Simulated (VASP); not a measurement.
Level of theory: RPBE GGA, VASP's PBE PAW potentials (set 64) (plane waves; VASP 6.6.1).

A VASP calculation is set up with these files.

POSCAR:
```
TlCl
1
    4.0391241880     0.0000000000     0.0000000000
    0.0000000000     4.0391241880     0.0000000000
    0.0000000000     0.0000000000     4.0391241880
Tl Cl
1 1
Direct
  0.0000000000   0.0000000000   0.0000000000
  0.5000000000   0.5000000000   0.5000000000
```

File KPOINTS:
```
Automatic mesh
0
G
  7 7 7
```

### INCAR
```
# general
SYSTEM =TlCl
PREC   =Accurate
ENCUT  =520
LREAL  =.FALSE.   # projection in real space or not
LASPH  =.TRUE.   # aspherical one-centre terms

# electronic loop
EDIFF  =1E-7
NELM   =100
ALGO   =Normal   # blocked Davidson
LMAXMIX=4

# smearing
ISMEAR =-5

# functional
GGA    =RP

# ions
ISIF   =2   # forces and stress, cell fixed

# output
LWAVE  =.FALSE.
LCHARG =.TRUE.
LORBIT =11
NEDOS  =601   # DOS grid
```

POTCAR, in this order: Tl_d Cl (PBE.64 set). Program: vasp_std.

Output

### OSZICAR
```
       N       E                     dE             d eps       ncg     rms          rms(c)
DAV:   1     0.101983061895E+03    0.10198E+03   -0.97880E+03   560   0.123E+03
DAV:   2    -0.113658596373E+01   -0.10312E+03   -0.10049E+03   674   0.246E+02
DAV:   3    -0.605665608391E+01   -0.49201E+01   -0.49049E+01   608   0.487E+01
DAV:   4    -0.609605084251E+01   -0.39395E-01   -0.39390E-01   704   0.535E+00
DAV:   5    -0.609658218166E+01   -0.53134E-03   -0.53134E-03   674   0.600E-01    0.296E+00
DAV:   6    -0.555671353550E+01    0.53987E+00   -0.10059E+00   656   0.547E+00    0.212E+00
DAV:   7    -0.551197378607E+01    0.44740E-01   -0.26872E-01   572   0.250E+00    0.136E+00
DAV:   8    -0.551654696295E+01   -0.45732E-02   -0.46109E-02   620   0.155E+00    0.266E-01
DAV:   9    -0.551587166465E+01    0.67530E-03   -0.54543E-03   692   0.376E-01    0.168E-01
DAV:  10    -0.551670749936E+01   -0.83583E-03   -0.18867E-03   584   0.265E-01    0.645E-02
DAV:  11    -0.551671064428E+01   -0.31449E-05   -0.49321E-05   724   0.527E-02    0.201E-02
DAV:  12    -0.551671575883E+01   -0.51145E-05   -0.16555E-05   614   0.296E-02    0.440E-03
DAV:  13    -0.551671608053E+01   -0.32170E-06   -0.82309E-06   620   0.149E-02    0.280E-03
DAV:  14    -0.551671586668E+01    0.21385E-06   -0.65934E-07   638   0.475E-03    0.511E-04
DAV:  15    -0.551671583366E+01    0.33026E-07   -0.94916E-08   544   0.214E-03
   1 F= -.55167158E+01 E0= -.55167158E+01  d E =0.000000E+00
```

File OUTCAR:
```
------------------------ aborting loop because EDIFF is reached ----------------------------------------
  FORCE on cell =-STRESS in cart. coord.  units (eV):
  Direction    XX          YY          ZZ          XY          YZ          ZX
  --------------------------------------------------------------------------------------
  Total       -0.0024545     -0.0024545     -0.0024545      0.0000000      0.0000000      0.0000000
  in kB       -0.0596779     -0.0596779     -0.0596779      0.0000000      0.0000000      0.0000000
  external PRESSURE =      -0.0596779 kB  Pullay stress =       0.0000000 kB
  volume of cell :       65.90
      direct lattice vectors                 reciprocal lattice vectors
     4.039124188  0.000000000  0.000000000     0.247578424  0.000000000  0.000000000
     0.000000000  4.039124188  0.000000000     0.000000000  0.247578424  0.000000000
     0.000000000  0.000000000  4.039124188     0.000000000  0.000000000  0.247578424
  FREE ENERGIE OF THE ION-ELECTRON SYSTEM (eV)
  ---------------------------------------------------
  free  energy   TOTEN  =        -5.5167158337 eV

  energy  without entropy=       -5.5167158337  energy(sigma->0) =       -5.51671583

 total charge

# of ion       s       p       d       tot
------------------------------------------
    1        1.329   0.086   9.674  11.089
    2        1.604   3.521   0.000   5.125
--------------------------------------------------
tot          2.933   3.607   9.674  16.214
```
(Selected blocks of OUTCAR.)

The compound is TlCl in the CsCl type structure. It was relaxed first, which changed the volume by +16 %.
